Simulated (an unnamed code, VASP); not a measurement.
# Cross-check of Zr3MoCSe2 (Zr/MoSe2/ZrC) between VASP and the unnamed code, part 2 of 2

Wanted: the spread between two codes on one cell, functional and k mesh.  The structure shown is the end of the VASP relaxation below.

VASP 6.6.1 and the unnamed code.

So far: Set-up; VASP: relaxation, PBE.

## Step 3: unnamed code: single point, PBE

Level of this step: the unnamed code beside VASP: Kohn-Sham DFT, plane waves, PBE (unnamed code).

The unnamed code runs on its default PAW (the set named soft_2) files.

The same cell, functional, mesh and smearing now go to the unnamed code, which takes its cutoff from its data sets.

Contents of input.yaml:

```yaml
crystal:
  lattice:
    - [3.23, 0.0, 0.0]
    - [-1.615, 2.79726205, 0.0]
    - [0.0, 0.0, 43.52678392]
  atoms:
    - { symbol: Zr, position: [0.33333333, 0.66666667, 0.18222966] }
    - { symbol: Zr, position: [0.0, 0.0, 0.2383423] }
    - { symbol: Zr, position: [0.33333333, 0.66666667, 0.29914184] }
    - { symbol: Zr, position: [0.0, 0.0, 0.35750539] }
    - { symbol: Zr, position: [0.66666667, 0.33333333, 0.72722943] }
    - { symbol: Zr, position: [0.33333333, 0.66666667, 0.79088669] }
    - { symbol: Se, position: [0.0, 0.0, 0.42175228] }
    - { symbol: Se, position: [0.0, 0.0, 0.50063302] }
    - { symbol: Se, position: [0.66666667, 0.33333333, 0.58332355] }
    - { symbol: Se, position: [0.66666667, 0.33333333, 0.66226584] }
    - { symbol: Mo, position: [0.66666667, 0.33333333, 0.46162174] }
    - { symbol: Mo, position: [0.33333333, 0.66666667, 0.62247509] }
    - { symbol: C, position: [0.0, 0.0, 0.75200509] }
    - { symbol: C, position: [0.66666667, 0.33333333, 0.81296435] }
hamiltonian:
  xc: pbe
  pseudopotentials: { kind: paw }
kpoints:
  mp_grid: { grid: [9, 9, 1] }
scf:
  occupations: { method: fermi_dirac, width: 0.1 }
  n_extra_bands: 7
efield:
  axis: 3
  dipole_correction: true
  ramp_width: 0.04
output:
  forces: true
  eigenvalues: true
```

Command:

```bash
dft run input.yaml --threads 4 --pin off --max-ram 9216MiB --backend cpu --events-out ev --progress --plain --runs-dir out
```

Numbers of over 12 decimals in the logs are rounded to 6 here.

Output:

```text
scf.n_extra_bands = 7 over 86 filled bands (N_el = 172.0): the run solves 93 bands
Engine: dft, aarch64-unknown-linux-gnu
Pseudopotentials: kind: paw
Pseudopotential: Zr, paw, valence charge 12, recommended cutoff 420 eV (normal), Zr.paw
Pseudopotential: Se, paw, valence charge 16, recommended cutoff 420 eV (normal), Se.paw
Pseudopotential: Mo, paw, valence charge 14, recommended cutoff 420 eV (normal), Mo.paw
Pseudopotential: C, paw, valence charge 4, recommended cutoff 420 eV (normal), C.paw
Functional definition: PBE
  parameter kappa = 0.804
  parameter beta = 0.066725
  exchange = pbe_x(kappa = kappa, mu = beta*pi^2/3)
  correlation = pbe_c(beta = beta)
Crystal: 14 atoms, lattice volume = 393.271 Å³
Basis set: ecut = 420 eV, 7825 PW (Γ), exchange–correlation on 48×48×600 points (8 copies of the dense FFT grid, shifted against one another)
Bands: 93, of which v1, the nominal top of the filled ones, is band 86 counted from 1 (85 counted from 0)
Symmetry: 6 space group operations
Space group: P3m1 (ITA 156), of the structure as read, at distance tolerance 7.3e-5 Å
k-points: 12 of 81 (time reversal used)
Non-local potential: Zr, projectors of the file, l = 0: 3, l = 1: 2, l = 2: 2, l = 3: 2
Non-local potential: Se, projectors of the file, l = 0: 2, l = 1: 2, l = 2: 3, l = 3: 1
Non-local potential: Mo, projectors of the file, l = 0: 3, l = 1: 2, l = 2: 2, l = 3: 1
Non-local potential: C, projectors of the file, l = 0: 2, l = 1: 2, l = 2: 1
PAW form: soft (Blöchl's): semilocal exchange-correlation on the pseudo side does not see the compensation charge
PAW one-centre angular grid: Zr, 590 points (default); XC on 64 Gauss nodes
PAW one-centre angular grid: Se, 590 points (default); XC on 64 Gauss nodes
PAW one-centre angular grid: Mo, 590 points (default); XC on 64 Gauss nodes
PAW one-centre angular grid: C, 110 points (default); XC on 64 Gauss nodes
Initial density: superposition of atomic densities (neutral atoms: chi_scale 0, normalization atom), corrected by the library's trained network
Initial wavefunctions: pseudopotential atomic-orbital guess
Functional: x = pbe(κ = 0.804, μ = 0.219515), c = pbe(β = 0.066725)
SCF iter   1: F=—  HF=-57395.196268 eV  |F-HF|=—  |Δ(HF+E_count)|=         —  Δρ=2.32e-2  dr2=1.24e2  ethr=1.77e-3  p=-0.210 e·Å  D=-9.64e-2 V/Å  ΔV_dip=4.20 eV  dr2_dipole=2.11e2  V_vac-E_F(+/−)=7.99/3.79 eV  ⟨swp⟩=7.8  Hψ=4810  notcnv=0
efield: sawtooth ramp at fractional position 0.9776 (placed from the atoms, in the widest stretch of the axis that holds none; the zero of the levels goes with the place), width 0.0400; the density the first Hamiltonian is built on has a dipole p = -0.210 e·Å; the dipole correction subtracts the counter field D = -9.64e-2 V/Å, which shifts the + side's vacuum level by +4.20 eV against the − side's; the planar-averaged density in the ramp window peaks in size at 6.5e-5 e/Å³
preconditioner: auto → LDOS  [metal: Δε(μ)=0.022 eV  Ē_g=5.009 eV  σ=0.100 eV  W_gap=0.05  n_scr=98 (ndim 8)  ℏωp=15.4 eV  f_vac=0.300  D(μ)=11.39/eV (n_scr^D=72)  β→1.0]
SCF iter   2: F=—  HF=-57394.697223 eV  |F-HF|=—  |Δ(HF+E_count)|=   4.99e-1  Δρ=1.40e-2  dr2=1.61e1  ethr=1.77e-3  p=-0.078 e·Å  D=-3.57e-2 V/Å  ΔV_dip=1.56 eV  dr2_dipole=1.99e1  V_vac-E_F(+/−)=5.80/4.24 eV  ⟨swp⟩=2.0  Hψ=1723  notcnv=0
SCF iter   3: F=—  HF=-57394.481722 eV  |F-HF|=—  |Δ(HF+E_count)|=   2.16e-1  Δρ=4.00e-3  dr2=2.08e0  ethr=1.77e-3  p=-0.111 e·Å  D=-5.09e-2 V/Å  ΔV_dip=2.22 eV  dr2_dipole=2.59e0  V_vac-E_F(+/−)=6.39/4.18 eV  ⟨swp⟩=2.1  Hψ=1534  notcnv=0
SCF iter   4: F=—  HF=-57394.472249 eV  |F-HF|=—  |Δ(HF+E_count)|=   9.47e-3  Δρ=1.32e-3  dr2=1.04e-1  ethr=1.21e-3  p=-0.120 e·Å  D=-5.53e-2 V/Å  ΔV_dip=2.41 eV  dr2_dipole=6.78e-4  V_vac-E_F(+/−)=6.55/4.15 eV  ⟨swp⟩=1.5  Hψ=1229  notcnv=0
SCF iter   5: F=—  HF=-57394.468564 eV  |F-HF|=—  |Δ(HF+E_count)|=   3.69e-3  Δρ=6.35e-4  dr2=2.40e-2  ethr=6.05e-5  p=-0.119 e·Å  D=-5.49e-2 V/Å  ΔV_dip=2.39 eV  dr2_dipole=3.50e-3  V_vac-E_F(+/−)=6.54/4.15 eV  ⟨swp⟩=2.2  Hψ=1364  notcnv=0
SCF iter   6: F=—  HF=-57394.468182 eV  |F-HF|=—  |Δ(HF+E_count)|=   3.82e-4  Δρ=3.43e-4  dr2=4.47e-3  ethr=1.40e-5  p=-0.118 e·Å  D=-5.45e-2 V/Å  ΔV_dip=2.37 eV  dr2_dipole=3.13e-3  V_vac-E_F(+/−)=6.53/4.15 eV  ⟨swp⟩=2.0  Hψ=1440  notcnv=0
SCF iter   7: F=—  HF=-57394.468033 eV  |F-HF|=—  |Δ(HF+E_count)|=   1.49e-4  Δρ=1.25e-4  dr2=9.27e-4  ethr=2.60e-6  p=-0.118 e·Å  D=-5.45e-2 V/Å  ΔV_dip=2.37 eV  dr2_dipole=1.07e-3  V_vac-E_F(+/−)=6.53/4.15 eV  ⟨swp⟩=2.2  Hψ=1495  notcnv=0
SCF iter   8: F=—  HF=-57394.468024 eV  |F-HF|=—  |Δ(HF+E_count)|=   9.43e-6  Δρ=5.64e-5  dr2=4.59e-5  ethr=5.39e-7  p=-0.118 e·Å  D=-5.45e-2 V/Å  ΔV_dip=2.37 eV  dr2_dipole=1.88e-6  V_vac-E_F(+/−)=6.53/4.15 eV  ⟨swp⟩=2.0  Hψ=1459  notcnv=0
SCF iter   9: F=—  HF=-57394.467558 eV  |F-HF|=—  |Δ(HF+E_count)|=   4.66e-4  Δρ=1.89e-5  dr2=7.15e-6  ethr=2.67e-8  p=-0.118 e·Å  D=-5.45e-2 V/Å  ΔV_dip=2.37 eV  dr2_dipole=9.12e-6  V_vac-E_F(+/−)=6.53/4.15 eV  ⟨swp⟩=2.8  Hψ=1599  notcnv=0
SCF iter  10: F=—  HF=-57394.467558 eV  |F-HF|=—  |Δ(HF+E_count)|=   4.62e-7  Δρ=7.64e-6  dr2=2.02e-6  ethr=4.16e-9  p=-0.118 e·Å  D=-5.45e-2 V/Å  ΔV_dip=2.37 eV  dr2_dipole=5.34e-7  V_vac-E_F(+/−)=6.53/4.16 eV  ⟨swp⟩=2.2  Hψ=1526  notcnv=0
SCF iter  11: F=—  HF=-57394.467558 eV  |F-HF|=—  |Δ(HF+E_count)|=   1.49e-7  Δρ=3.81e-6  dr2=2.37e-7  ethr=1.18e-9  p=-0.118 e·Å  D=-5.45e-2 V/Å  ΔV_dip=2.37 eV  dr2_dipole=5.46e-8  V_vac-E_F(+/−)=6.53/4.16 eV  ⟨swp⟩=2.2  Hψ=1465  notcnv=0
SCF iter  12: F=-57394.467558 eV  HF=-57394.467558 eV  |F-HF|=2.45e-9  |Δ(HF+E_count)|=   1.89e-7  Δρ=1.50e-6  dr2=2.62e-8  ethr=5.81e-11  p=-0.118 e·Å  D=-5.45e-2 V/Å  ΔV_dip=2.37 eV  dr2_dipole=4.13e-9  V_vac-E_F(+/−)=6.53/4.16 eV  ⟨swp⟩=7.5  Hψ=4238  notcnv=0
SCF 1 converged in 12 iterations: F = -57394.467558 eV  dr2 = 2.62e-8
  greatest PAW one-centre occupation: 1.000 electrons in one spin orbital (limit 2), on the Se atom at site 7 (counted from 0), in its partial waves of l = 2
SCF converged after 12 iterations
Free energy (F): -57394.467558 eV
Harris-Foulkes:  -57394.467558 eV  (|F-HF|=2.45e-9)
Internal energy: -57394.073500 eV  (E = F + TS)
E sigma→0 (E₀):  -57394.270529 eV
Entropy (-TS):   -0.394059 eV (-28.147 meV/atom)
Fermi energy:    7.608323 eV
Dipole field:    D = -0.054435 V/Å  (p = -0.118306 e·Å, saw-weighted, corrected)
Work function:   Φ+ = 6.5266 eV   Φ− = 4.1572 eV
Levels:          The Fermi level and band energies are counted from a zero that moves with the ramp; work functions are not
--- Per-component energies (eV) ---
  E_band       = -3147.589618
  E_kinetic    = 3541.059545
  E_local      = -297785.515406  (includes V_loc(G=0)·N_el)
  E_nonlocal   = -1557.557932
  E_hartree    = 147339.767008
  E_xc         = -1853.456538
  E_vxc        = -2120.357573  (∫ρ·V_xc dr)
  E_paw        = -31970.918352  (= ΣΔE_a)
  E_vpaw       = 91.212647  (= ΣTr[D̂ρ^β])
  E_aug_tail   = -0.002168  (compensation charges beyond the density's cutoff)
  E_efield     = 0.003220  (sawtooth field / dipole correction)
  E_vefield    = 3.992104  (∫n·V_field dr)
  E_ewald      = 124892.547124
  E_smearing   = -0.394059  (= −TS)
  E_closure    = -0.000000  (closes the sum)
  Σ components = -57394.467558   (vs F -57394.467558, Δ=0.00e0)
--- Forces (eV/Å), atoms counted from 1 ---
  atom   1  Zr     0.00000000     0.00000000    -0.02860840
  atom   2  Zr     0.00000000    -0.00000000    -0.01496324
  atom   3  Zr     0.00000000     0.00000000     0.01435871
  atom   4  Zr     0.00000000    -0.00000000     0.00381868
  atom   5  Zr     0.00000000    -0.00000000     0.03250408
  atom   6  Zr    -0.00000000    -0.00000000     0.00291108
  atom   7  Se     0.00000000    -0.00000000     0.00031206
  atom   8  Se     0.00000000    -0.00000000     0.00338719
  atom   9  Se     0.00000000    -0.00000000     0.01780981
  atom  10  Se     0.00000000    -0.00000000     0.01988089
  atom  11  Mo    -0.00000000    -0.00000000    -0.01596975
  atom  12  Mo     0.00000000    -0.00000000     0.02391163
  atom  13  C      0.00000000     0.00000000    -0.02248861
  atom  14  C     -0.00000000     0.00000000    -0.03696177
  max |Σ_I F_I| component: 9.76e-5 eV/Å
--- Band table (eV; the first three rows and the last of 12) ---
  k-point 0: bands = [... 82 lower, 7.4607, 8.1689, 8.2438, 8.3734, 8.3734, 8.4701, 8.4701, 8.6198, ... 3 higher]
  k-point 1: bands = [... 82 lower, 7.2707, 7.7339, 7.9081, 8.1134, 8.1462, 8.4388, 8.4824, 8.6262, ... 3 higher]
  k-point 2: bands = [... 82 lower, 6.9218, 7.0489, 7.2536, 7.4987, 7.6237, 7.6791, 8.0288, 8.4357, ... 3 higher]
  k-point 11: bands = [... 82 lower, 6.9802, 7.5493, 7.6446, 7.6727, 7.7216, 7.7681, 7.7839, 7.7856, ... 3 higher]
```

The job ended after 18 s (4 threads of Arm Neoverse V2, shared host; peak memory 1.3 GiB).

## Step 4: Side by side

Known differences besides the PAW data sets themselves: the data sets hold 172 valence electrons in the unnamed code (default PAW (the set named soft_2) files) and 116 in VASP; the cutoff is 420 eV in the unnamed code and 400 eV in VASP (PREC = Normal, projectors in real space); VASP leaves aspherical gradient terms in its spheres out (LASPH is not set), the unnamed code keeps them. Total energies have different zeros and are not compared.

At this near-relaxed geometry the largest component of a force difference is 33 meV/Å.

## Step 5: Summary of results

| Quantity | Value |
| --- | --- |
| r.m.s. force difference (single point, PBE) | 9.3 meV/Å |

In words: The r.m.s. force difference is 9.3 meV/Å (single point, PBE), within the 12 meV/Å picked in this series as the mark of a large difference. How closely two codes agree says nothing of how well the functional describes the real material.

[Lines on the potential files, build, host, timing and source positions are cut from VASP's logs without a mark.]

[Logs are printed without paths, hosts, clocks, repeated set-up lines and the standing remarks that a program may print on its own settings, such as how far it seeks lower states.]

[Hosts, paths, dates, database ids (printed as entryN), source tags and the programs' standing remarks are cut or masked in the printed files.]
